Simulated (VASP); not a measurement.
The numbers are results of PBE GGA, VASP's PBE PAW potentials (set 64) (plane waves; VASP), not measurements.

The input files of a VASP run:

POSCAR:
```
Na2S
1
    0.0000000000     3.3534930000     3.2558360000
    3.3010030000     0.0000000000     3.2558360000
    3.3010030000     3.3534930000     0.0000000000
Na S
2 1
Direct
  0.2500000000   0.2500000000   0.2500000000
  0.7500000000   0.7500000000   0.7500000000
 -0.0056700000   0.0056700000   0.0056700000
```

File KPOINTS:
```
Automatic mesh
0
Gamma
5 5 5
0 0 0
```

**INCAR**
```
# general
SYSTEM = Na2S
PREC   = Accurate
ENCUT  = 400   # plane-wave cut-off (eV)
LREAL  = F
LASPH  = T   # aspherical one-centre terms

# electronic loop
EDIFF  = 1E-6   # SCF stop (eV)
NELM   = 100
ALGO   = Normal   # blocked Davidson

# smearing
ISMEAR = 0
SIGMA  = 0.05

# functional
GGA    = PE

# ions
ISIF   = 2   # forces and stress, cell fixed

# output
LWAVE  = F
LCHARG = F
```

POTCAR, in this order: Na_pv S (PBE.64 set). Program: vasp_std.

Estimate the energy per atom (σ→0), largest force, band gap (on the k-mesh).

| Item | Result |
|---|---|
| energy per atom (σ→0) | -3.323 eV/atom |
| band gap (on the k-mesh) | 2.36 eV |
| largest force | 0.095 eV/Å |

File OSZICAR:
```
...
DAV:   7    -0.995726612408E+01    0.51387E-01   -0.23160E-01   852   0.240E+00    0.192E+00
DAV:   8    -0.996633053931E+01   -0.90644E-02   -0.18683E-02   792   0.127E+00    0.594E-01
DAV:   9    -0.996627960603E+01    0.50933E-04   -0.67176E-04  1014   0.213E-01    0.416E-01
DAV:  10    -0.996813546703E+01   -0.18559E-02   -0.37137E-03   786   0.366E-01    0.127E-01
DAV:  11    -0.996815333276E+01   -0.17866E-04   -0.96679E-05   930   0.930E-02    0.318E-02
DAV:  12    -0.996818884847E+01   -0.35516E-04   -0.50146E-05   804   0.426E-02    0.992E-03
DAV:  13    -0.996818906242E+01   -0.21395E-06   -0.89569E-06   870   0.183E-02
   1 F= -.99681891E+01 E0= -.99681891E+01  d E =-.284658E-15
```

The compound is Na2S in a distorted antifluorite structure: the cubic cell is strained to a face-centred orthorhombic one, and atoms are displaced from their ideal sites. The cell was not relaxed at this level.
